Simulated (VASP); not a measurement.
Computed with PBEsol GGA, VASP's PBE PAW potentials (set 64) (plane waves; VASP 6.6.1).

VASP input:

KPOINTS:
```
k-points along high-symmetry lines
15
Line-mode
Reciprocal
  0.000000   0.000000   0.000000 ! GAMMA
  0.000000   0.500000   0.000000 ! X

  0.000000   0.500000   0.000000 ! X
  0.500000   0.500000   0.000000 ! M

  0.500000   0.500000   0.000000 ! M
  0.000000   0.000000   0.000000 ! GAMMA

  0.000000   0.000000   0.000000 ! GAMMA
  0.500000   0.500000   0.500000 ! R

  0.500000   0.500000   0.500000 ! R
  0.000000   0.500000   0.000000 ! X

  0.500000   0.500000   0.500000 ! R
  0.500000   0.500000   0.000000 ! M
```

### POSCAR
```
Cr
1
    2.8127166759     0.0000000000     0.0000000000
    0.0000000000     2.8127166759     0.0000000000
    0.0000000000     0.0000000000     2.8127166759
Cr
2
Direct
  0.0000000000   0.0000000000   0.0000000000
  0.5000000000   0.5000000000   0.5000000000
```

### INCAR
```
# general
SYSTEM  = Cr
PREC    = Accurate
ENCUT   = 520   # plane-wave cut-off (eV)
LREAL   = .FALSE.
LASPH   = .TRUE.
ICHARG  = 11

# electronic loop
EDIFF   = 1E-7
NELM    = 100
ALGO    = Normal
LMAXMIX = 4

# smearing
ISMEAR  = 0   # Gaussian
SIGMA   = 0.05

# functional
GGA     = PS

# output
LWAVE   = .FALSE.
LCHARG  = .FALSE.
LORBIT  = 11   # lm-projected
```

POTCAR, in this order: Cr_pv (PBE.64 set). Program: vasp_std. Read from the step before: CHGCAR.

What VASP printed:

OUTCAR:
```
 ion  position               nearest neighbor table
   1  0.000  0.000  0.000-   2 2.44   2 2.44   2 2.44   2 2.44   2 2.44   2 2.44   2 2.44   2 2.44
  LATTYP: Found a simple cubic cell.
 ALAT       =     2.8127166759
 Subroutine PRICEL returns following result:
  LATTYP: Found a body centered cubic cell.
 ALAT       =     2.8127166759
 Subroutine GETGRP returns: Found 48 space group operations
The static configuration has the point symmetry O_h .
The dynamic configuration has the point symmetry O_h .
 Subroutine INISYM returns: Found 48 space group operations
   k-points           NKPTS =     90   k-points in BZ     NKDIM =     90   number of bands    NBANDS=     16
   number of dos      NEDOS =    301   number of ions     NIONS =      2
   total plane-waves  NPLWV =  13824
   dimension x,y,z NGX =    24 NGY =   24 NGZ =   24
   dimension x,y,z NGXF=    48 NGYF=   48 NGZF=   48
   ions per type =               2
   PREC   = accura    normal or accurate (medium, high low for compatibility)
   ISTART =      0    job   : 0-new  1-cont  2-samecut
   ICHARG =     11    charge: 1-file 2-atom 10-const
   ISPIN  =      1    spin polarized calculation?
   LNONCOLLINEAR =      F non collinear calculations
   LSORBIT =      F    spin-orbit coupling
   INIWAV =      1    electr: 0-lowe 1-rand  2-diag
   ENCUT  =  520.0 eV  38.22 Ry    6.18 a.u.   5.23  5.23  5.23*2*pi/ulx,y,z
...
```

OSZICAR:
```
       N       E                     dE             d eps       ncg     rms          rms(c)
DAV:   1     0.225333954863E+03    0.22533E+03   -0.14724E+04  2888   0.189E+03
DAV:   2    -0.132628698209E+02   -0.23860E+03   -0.23641E+03  3120   0.497E+02
DAV:   3    -0.205984911405E+02   -0.73356E+01   -0.72195E+01  3696   0.992E+01
DAV:   4    -0.207173243400E+02   -0.11883E+00   -0.11641E+00  3784   0.118E+01
DAV:   5    -0.207196755608E+02   -0.23512E-02   -0.23512E-02  4024   0.125E+00
DAV:   6    -0.207197356856E+02   -0.60125E-04   -0.60126E-04  3616   0.158E-01
DAV:   7    -0.207197369917E+02   -0.13061E-05   -0.13068E-05  3432   0.167E-02
DAV:   8    -0.207197370101E+02   -0.18367E-07   -0.18297E-07  2080   0.194E-03
   1 F= -.20719737E+02 E0= -.20718700E+02  d E =-.207303E-02
```

File OUTCAR:
```
 val. band max:       11.3687698796   @ k =   0.1071   0.5000   0.1071

 cond. band min:      11.3986415195   @ k =   0.2143   0.2143   0.0000



 k-point     1 :       0.0000    0.0000    0.0000
  band No.  band energies     occupation
      1     -31.8800      2.00000
      2     -31.8800      2.00000
      3     -31.8800      2.00000
      4     -31.1684      2.00000
      5     -31.1684      2.00000
      6     -31.1684      2.00000
      7       3.3494      2.00000
      8       6.7798      2.00000
      9       6.7798      2.00000
     10      10.4031      2.00000
     11      10.4031      2.00000
     12      10.4031      2.00000
     13      12.5299      0.00000
     14      12.5299      0.00000
     15      13.9615      0.00000
     16      13.9615      0.00000

 k-point     2 :       0.0000    0.0357    0.0000
  band No.  band energies     occupation
      1     -31.8802      2.00000
      2     -31.8777      2.00000
      3     -31.8777      2.00000
      4     -31.1733      2.00000
      5     -31.1705      2.00000
      6     -31.1705      2.00000
      7       3.3787      2.00000
      8       6.7950      2.00000
      9       6.7976      2.00000
     10      10.4015      2.00000
     11      10.4015      2.00000
     12      10.4131      2.00000
     13      12.5086      0.00000
     14      12.5380      0.00000
     15      13.9211      0.00000
     16      13.9211      0.00000

 k-point     3 :       0.0000    0.0714    0.0000
  band No.  band energies     occupation
      1     -31.8809      2.00000
      2     -31.8706      2.00000
      3     -31.8706      2.00000
      4     -31.1877      2.00000
      5     -31.1767      2.00000
      6     -31.1767      2.00000
      7       3.4661      2.00000
      8       6.8404      2.00000
      9       6.8500      2.00000
     10      10.3973      2.00000
     11      10.3973      2.00000
     12      10.4430      2.00000
     13      12.4450      0.00000
     14      12.5621      0.00000
...
```

The density is held fixed in this step, so its total energy and stress have no physical meaning. Cr is a metal here: the printed valence and conduction band edges are only the sampled levels nearest the Fermi level on either side, not the edges of a gap.

The crystal is bcc Cr in its two-atom cubic cell, run without magnetism. It was relaxed first, which changed the volume by -7 %. The run is not spin-polarised, so no magnetic state was tried.
